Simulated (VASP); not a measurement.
A convergence study with VASP on TiSe2 (1T layered): one setting is varied, all else stays as given below, so the limit is that of these other settings.

```
CELL_PARAMETERS angstrom
      1.77000    -3.06573     0.00000
      1.77000     3.06573     0.00000
      0.00000     0.00000     6.01000
ATOMIC_POSITIONS crystal
  Ti 0.00000 0.00000 0.00000
  Se 0.33333 0.66667 0.25500
  Se 0.66667 0.33333 0.74500
```

Level of theory: PBE GGA, VASP's PBE PAW potentials (set 64) (plane waves; VASP). The tightest run used: 550 eV cut-off, 15×15×8 Monkhorst-Pack mesh, first-order Methfessel-Paxton smearing of 0.10 eV, potentials Ti_sv Se.

The settings run are 1×1×1 mesh; 2×2×1 mesh; 3×3×2 mesh; 4×4×2 mesh; 5×5×3 mesh; 6×6×3 mesh; 7×7×4 mesh; 8×8×4 mesh; 9×9×5 mesh; 10×10×5 mesh; 11×11×6 mesh; 12×12×7 mesh; 13×13×7 mesh; 14×14×8 mesh; 15×15×8 mesh. From which on does the energy per atom stay within 0.01 eV/atom of the tightest run?

From 6×6×3 mesh on: it is off by 0.0025 there and by no more than 0.01 in any finer run, while 5×5×3 mesh is off by 0.0109.
| setting | E (eV/atom) | pressure (GPa) | irreducible k-points | difference judged (eV/atom) |
|---|---|---|---|---|
| 1×1×1 mesh | -1.6618 | 40.76 | 1 | 4.3962 |
| 2×2×1 mesh | -6.2016 | 0.11 | 2 | 0.1436 |
| 3×3×2 mesh | -5.9575 | 1.43 | 4 | 0.1005 |
| 4×4×2 mesh | -6.0742 | 1.33 | 10 | 0.0162 |
| 5×5×3 mesh | -6.0471 | 1.21 | 12 | 0.0109 |
| 6×6×3 mesh | -6.0604 | 1.37 | 33 | 0.0025 |
| 7×7×4 mesh | -6.0586 | 1.35 | 24 | 0.0006 |
| 8×8×4 mesh | -6.0577 | 1.49 | 72 | 0.0003 |
| 9×9×5 mesh | -6.0600 | 1.30 | 50 | 0.0020 |
| 10×10×5 mesh | -6.0578 | 1.39 | 140 | 0.0002 |
| 11×11×6 mesh | -6.0586 | 1.44 | 78 | 0.0006 |
| 12×12×7 mesh | -6.0581 | 1.39 | 276 | 0.0001 |
| 13×13×7 mesh | -6.0590 | 1.40 | 126 | 0.0010 |
| 14×14×8 mesh | -6.0577 | 1.41 | 420 | 0.0003 |
| 15×15×8 mesh | -6.0580 | 1.42 | 184 | 0.0000 |

The compound is TiSe2 in the 1T layered structure. The cell was not relaxed at this level.
